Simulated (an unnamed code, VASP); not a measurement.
# Cross-check of TiS2 between VASP and the unnamed code, part 2 of 2

Wanted: the spread between two codes on one cell, functional and k mesh. The cell is taken from a series of runs on this material, whose earlier steps may have relaxed, scaled, displaced or heated it; both programs get it as it stands.

VASP 6.6.1 and the unnamed code.

So far: The structure; VASP: zone-centre phonons, LDA.

## Step 3: unnamed code: zone-centre phonons, LDA

Level of this step: the unnamed code beside VASP: Kohn-Sham DFT, plane waves, LDA (unnamed code).

The unnamed code runs on its PAW soft_1 files.

The same cell, functional (in two slightly different forms), mesh and smearing now go to the unnamed code, which takes its cutoff from its data sets.

Input file input.yaml:

```yaml
crystal:
  lattice:
    - [3.4197026617, 0.0, 0.0]
    - [-1.7098513309, 2.8752906586, 0.0]
    - [0.0, 0.0, 29.504]
  atoms:
    - { symbol: Ti, position: [0.0, 0.0, 0.3389370933] }
    - { symbol: S, position: [0.3353896045, 0.670779209, 0.3861747283] }
    - { symbol: S, position: [0.6646103955, 0.329220791, 0.2916994583] }
  periodic: [true, true, false]
kpoints:
  mp_grid: { grid: [15, 15, 1] }
hamiltonian:
  xc: lda
  pseudopotentials: { kind: paw, paw: { folder: soft_1 }, xc_functional: pbe }
scf:
  occupations: { method: methfessel_paxton, width: 0.2 }
output:
  eigenvalues: true
phonons:
  method: dfpt
```

The run is started by

```console
dft run input.yaml --threads 4 --pin off --max-ram 16384MiB --backend cpu --events-out ev --progress --plain --runs-dir out
```

Numbers of over 12 decimals in the logs are rounded to 6 here.

The log of the run:

```text
Warning: crystal.symmetry: narrowed to the stabiliser of the run's FFT grids — unitary ops 4 → 2. A phonons.method: dfpt run fills in the rows of the dynamical matrix that it does not solve by its symmetry operations, which is exact only for operations that map its FFT grids onto themselves: filled in by any other, the frequencies could depend on the order in which like atoms are typed, or, by more than the grids' own error, on where the crystal sits among the grids' points. Excluded: 2 operations. The run can therefore solve more perturbations, solve them on more k-points, or both, and cost more. [rest of the remark cut]
Engine: dft, aarch64-unknown-linux-gnu
Pseudopotentials: kind: paw
Pseudopotential: Ti, paw, valence charge 12, recommended cutoff 420 eV (normal), soft_1/Ti.paw
Pseudopotential: S, paw, valence charge 6, recommended cutoff 420 eV (normal), soft_1/S.paw
Functional definition: SPW92
  exchange = slater_x
  correlation = pw_c
Crystal: 3 atoms, lattice volume = 290.102 Å³
Basis set: ecut = 420 eV, 5735 PW (Γ), exchange–correlation on 48×48×400 points (8 copies of the dense FFT grid, shifted against one another)
Bands: 16, of which v1, the nominal top of the filled ones, is band 12 counted from 1 (11 counted from 0)
Symmetry: 4 space group operations
k-points: 64 of 225 (irreducible under 2 space group operations, time reversal used)
Non-local potential: Ti, projectors of the file, l = 0: 3, l = 1: 2, l = 2: 3, l = 3: 1
Non-local potential: S, projectors of the file, l = 0: 2, l = 1: 2, l = 2: 1
PAW form: soft (Blöchl's): semilocal exchange-correlation on the pseudo side does not see the compensation charge
PAW frozen core: Ti, regenerated for the run's functional, and the local potential with it (the file was generated under x = pbe(κ = 0.804, μ = 0.219515), c = pbe(β = 0.066725))
PAW frozen core: S, regenerated for the run's functional, and the local potential with it (the file was generated under x = pbe(κ = 0.804, μ = 0.219515), c = pbe(β = 0.066725))
PAW one-centre angular grid: Ti, 590 points (default); XC on 64 Gauss nodes
PAW one-centre angular grid: S, 110 points (default); XC on 64 Gauss nodes
Initial density: superposition of atomic densities (neutral atoms: chi_scale 0, normalization atom)
Initial wavefunctions: pseudopotential atomic-orbital guess
Functional: x = slater, c = lda
SCF iter   1: F=—  HF=-4194.245497 eV  |F-HF|=—  |Δ(HF+E_count)|=         —  Δρ=3.02e-2  dr2=3.35e0  ethr=3.10e-3  ⟨swp⟩=15.7  Hψ=10381  notcnv=0
preconditioner: auto → none  [insulator: Δε(μ)=0.716 eV  Ē_g=7.821 eV  σ=0.200 eV  W_gap=1.03  n_scr=16 (ndim 8)  ℏωp=8.7 eV  f_vac=0.764  D(μ)=-0.01/eV (n_scr^D=0)  ε∞_Penn≈2.2]
SCF iter   2: F=—  HF=-4194.236874 eV  |F-HF|=—  |Δ(HF+E_count)|=   8.62e-3  S|Δr|=    0.00e0  Δρ=4.42e-2  dr2=9.98e0  ethr=3.10e-3  ⟨swp⟩=5.0  Hψ=3536  notcnv=0  recentre
preconditioner: auto → LDOS  [metal: Δε(μ)=0.015 eV  Ē_g=6.187 eV  σ=0.200 eV  W_gap=0.06  n_scr=16 (ndim 8)  ℏωp=8.7 eV  f_vac=0.770  D(μ)=2.23/eV (n_scr^D=10)  β→1.0]
SCF iter   3: F=—  HF=-4193.476679 eV  |F-HF|=—  |Δ(HF+E_count)|=   7.60e-1  S|Δr|=    0.00e0  Δρ=1.48e-2  dr2=7.86e-1  ethr=3.10e-3  ⟨swp⟩=4.7  Hψ=3079  notcnv=0
SCF iter   4: F=—  HF=-4193.291949 eV  |F-HF|=—  |Δ(HF+E_count)|=   1.85e-1  S|Δr|=    0.00e0  Δρ=2.21e-3  dr2=1.38e-2  ethr=3.10e-3  ⟨swp⟩=3.2  Hψ=2187  notcnv=0
SCF iter   5: F=—  HF=-4193.290979 eV  |F-HF|=—  |Δ(HF+E_count)|=   9.70e-4  S|Δr|=    0.00e0  Δρ=7.13e-4  dr2=1.16e-3  ethr=5.75e-5  ⟨swp⟩=3.0  Hψ=2228  notcnv=0
SCF iter   6: F=—  HF=-4193.290786 eV  |F-HF|=—  |Δ(HF+E_count)|=   1.93e-4  S|Δr|=    0.00e0  Δρ=1.95e-4  dr2=7.85e-5  ethr=4.83e-6  ⟨swp⟩=3.6  Hψ=2407  notcnv=0
SCF iter   7: F=—  HF=-4193.290801 eV  |F-HF|=—  |Δ(HF+E_count)|=   1.44e-5  S|Δr|=    0.00e0  Δρ=1.38e-5  dr2=2.07e-6  ethr=3.27e-7  ⟨swp⟩=2.7  Hψ=2146  notcnv=0
SCF iter   8: F=—  HF=-4193.290708 eV  |F-HF|=—  |Δ(HF+E_count)|=   9.30e-5  S|Δr|=    0.00e0  Δρ=6.96e-6  dr2=1.50e-7  ethr=8.63e-9  ⟨swp⟩=3.3  Hψ=2033  notcnv=0
SCF iter   9: F=—  HF=-4193.290708 eV  |F-HF|=—  |Δ(HF+E_count)|=   6.91e-8  S|Δr|=    0.00e0  Δρ=5.38e-7  dr2=7.11e-10  ethr=6.24e-10  ⟨swp⟩=3.0  Hψ=2023  notcnv=0
SCF iter  10: F=—  HF=-4193.290708 eV  |F-HF|=—  |Δ(HF+E_count)|=   5.17e-9  S|Δr|=    0.00e0  Δρ=1.51e-7  dr2=7.29e-11  ethr=2.96e-12  ⟨swp⟩=4.2  Hψ=2760  notcnv=0
SCF iter  11: F=-4193.290708 eV  HF=-4193.290708 eV  |F-HF|=4.73e-11  |Δ(HF+E_count)|=  6.36e-10  S|Δr|=    0.00e0  Δρ=3.70e-8  dr2=3.75e-12  ethr=1.00e-12  ⟨swp⟩=14.1  Hψ=8663  notcnv=0
SCF 1 converged in 11 iterations: F = -4193.290708 eV  dr2 = 3.75e-12
  greatest PAW one-centre occupation: 0.998 electrons in one spin orbital (limit 2), on the Ti atom at site 0 (counted from 0), in its partial waves of l = 0
DFPT response loops at Γ: preconditioner auto → none (partly filled bands, converged f_vac=0.773); β = 0.50; Broyden in place of MSR1
SCF converged after 11 iterations
Stability not checked: this state was not tested for a lower state beside it, because cold or Methfessel-Paxton smearing, or corrected tetrahedra, fill the levels in a way that the test cannot read (fill_not_monotonic; see scf.lower_state_search)
Free energy (F): -4193.290708 eV
Harris-Foulkes:  -4193.290708 eV  (|F-HF|=4.73e-11)
Internal energy: -4193.293572 eV  (E = F + TS)
E sigma→0 (E₀):  -4193.291424 eV
Entropy (-TS):   0.002864 eV (0.955 meV/atom)
Fermi energy:    -5.952842 eV
--- Per-component energies (eV) ---
  E_band       = -541.899507
  E_kinetic    = 491.915311
  E_local      = -33597.207831  (includes V_loc(G=0)·N_el)
  E_nonlocal   = 134.763327
  E_hartree    = 16466.636349
  E_xc         = -291.885058
  E_vxc        = -311.358913  (∫ρ·V_xc dr)
  E_paw        = -2146.437956  (= ΣΔE_a)
  E_vpaw       = -193.283919  (= ΣTr[D̂ρ^β])
  E_aug_tail   = -0.000076  (compensation charges beyond the density's cutoff)
  E_ewald      = 14748.290016
  E_core_change = 0.632346  (= ΣΔE_core)
  E_smearing   = 0.002864  (= −TS)
  E_closure    = -0.000000  (closes the sum)
  Σ components = -4193.290708   (vs F -4193.290708, Δ=0.00e0)
--- Band table (eV; the first three rows and the last of 64) ---
  k-point 0: bands = [... 8 lower, -8.7295, -7.3821, -5.9323, -5.7440, -5.6081, -5.4636, -4.8382, -2.1073]
  k-point 1: bands = [... 8 lower, -8.8840, -7.2083, -6.3023, -6.3019, -5.2872, -5.2502, -4.7242, -2.2702]
  k-point 2: bands = [... 8 lower, -8.8292, -7.2054, -6.9239, -6.7561, -5.2984, -4.8402, -4.5003, -2.6825]
  k-point 63: bands = [... 8 lower, -9.0349, -8.8739, -8.5328, -7.5772, -4.9893, -4.4202, -4.2699, -2.9649]
--- Phonons (Γ-DFPT): 9 representative perturbations + reference, on 64 of 225 k-points (Σ response iterations 47) ---
  ASR residual: 3.764e-5 → 0.000e0 eV/Å²; symmetrization residual: 1.250e-5 eV/Å²
  The last average, over the group as it would stand without the narrowing to the FFT grids, took up to 4.812e-6 eV/Å² of the zone centre's force constants
  ASR residual per site (eV/Å²): 2.24e-5 3.76e-5 3.66e-5
  Γ frequencies (cm⁻¹): 0.00 0.00 0.00 165.01 169.54 243.85 247.85 329.00 376.61
  non-analytic LO–TO correction: not included (Born effective charges unavailable; polar crystals: no LO–TO splitting at Γ)
```

Wall time 1.7 min (4 threads of Arm Neoverse V1, shared host); peak memory 1.3 GiB.

## Step 4: Comparison

Known differences besides the potentials themselves: the unnamed code cuts the interaction across the vacuum, VASP repeats the sheet without a dipole correction; the cutoff is 420 eV in the unnamed code and 500 eV in VASP; VASP's log shows a relativistic correction to its local exchange, the unnamed code's none. Total energies have different zeros and are not compared.

The two programs side by side:

```tsv
quantity	unnamed code	VASP	difference
optical mode 1 (cm⁻¹)	165.0	165.9	-0.53 %
optical mode 2 (cm⁻¹)	169.5	170.0	-0.24 %
optical mode 3 (cm⁻¹)	243.8	243.9	-0.04 %
optical mode 4 (cm⁻¹)	247.8	247.5	+0.16 %
optical mode 5 (cm⁻¹)	329.0	328.5	+0.14 %
optical mode 6 (cm⁻¹)	376.6	376.6	+0.01 %
```

Modes are paired by rising frequency, not by their patterns, so a pair may set unlike modes beside each other; they are those without the splitting of longitudinal modes. Where the cell holds vacuum, a pressure given here is an average over it and none of the material.

## Step 5: What came out

* r.m.s. difference of the optical zone-centre modes, each program's sorted by frequency (zone-centre phonons, LDA): 0.47 cm⁻¹
* difference in optical mode 1 (zone-centre phonons, LDA): -0.5 %

In words: The r.m.s. difference of the optical zone-centre modes, each program's sorted by frequency is 0.47 cm⁻¹ (zone-centre phonons, LDA). Among the rows given in per cent, the largest difference of the zone-centre phonons, LDA pair is in optical mode 1, -0.5 %. How closely two codes agree says nothing of how well the functional describes the real material.

[Lines on the potential files, build, host, timing and source positions are cut from VASP's logs without a mark.]

[Logs are printed without paths, hosts, clocks, repeated set-up lines and the standing remarks that a program may print on its own settings, such as how far it seeks lower states.]

[Hosts, paths, dates, database ids (printed as entryN), source tags and the programs' standing remarks are cut or masked in the printed files.]

[VASP runs that did not converge can be left out without a line of their own.]
